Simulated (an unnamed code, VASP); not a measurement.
**W2CO2 in VASP and in the unnamed code**

```
CELL_PARAMETERS angstrom
2.97064 0.00000 0.00000
-1.48532 2.57265 0.00000
0.00000 0.00000 34.00000
ATOMIC_POSITIONS crystal
W 0.33333 0.66667 0.53451
W 0.66667 0.33333 0.46549
C 0.00000 0.00000 0.50000
O 0.66667 0.33333 0.56980
O 0.33333 0.66667 0.43020
```

Change from the starting cell: biaxial strain -0.040, atoms relaxed.

Alike in both runs: functional PBE; dispersion D3(BJ); k mesh 15 × 15 × 1; occupations gaussian, width 0.1 eV; no spin polarisation.

The unnamed code relaxed the structure, and its values are those at the end. VASP's run is a single point on that final structure, the one shown.

|  | VASP | unnamed code |
| --- | --- | --- |
| version | VASP 6.6.1 | unnamed code |
| potentials or method | VASP PAW PBE potentials, release 64 (W_sv, C, O) | scalar-relativistic, plane waves, PAW |
| plane-wave cutoff (eV) | 520 | 420 |
| valence electrons in the cell | 44 | 44 |

```tsv
	VASP	unnamed code	unnamed code less VASP
gap on the k mesh at the Fermi level (eV)	none	none	-
rms of the force components (eV/Å)	0.051	0.001	-0.0503
work function, face that differs most (eV)	5.81	5.80	-0.015
```

A gap of «none» marks a metal or a gap that the smearing closes. The unnamed code warned: «stress_scf_threshold_loose».

The runs have no spin-orbit coupling, so splittings on W are missing.
